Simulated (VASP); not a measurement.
Given:

```
CELL_PARAMETERS angstrom
     -3.35162     4.74261     2.94698
      3.35162    -4.74261     2.94698
      3.35162     4.74261    -2.94698
ATOMIC_POSITIONS crystal
  Si 0.74829 0.74128 0.99481
  Si 0.24920 0.24592 0.00306
  Se 0.38957 0.70718 0.07652
  Se 0.63311 0.32090 0.93894
  Se 0.11689 0.17514 0.30771
  Se 0.86294 0.80958 0.67896
```

Method: PBE GGA, VASP's PBE PAW potentials (set 64) (plane waves; VASP). Run with 300 eV cut-off, 3×3×3 Γ-centred mesh, Gaussian smearing of 0.010 eV, potentials Si Se.

Question: Predict the energy per atom (σ→0), pressure.

Answer: 
The energy per atom (σ→0) is -4.566 eV/atom and the pressure is 1.94 GPa.

The structure comes from a computed database's SiSe2 entry; how it stands against other phases isn't given here. The cell was not relaxed at this level, atoms are displaced from their ideal sites. The k-mesh is coarse (spacing up to 0.47 per Å, 2π included), so the numbers may not be converged in it.
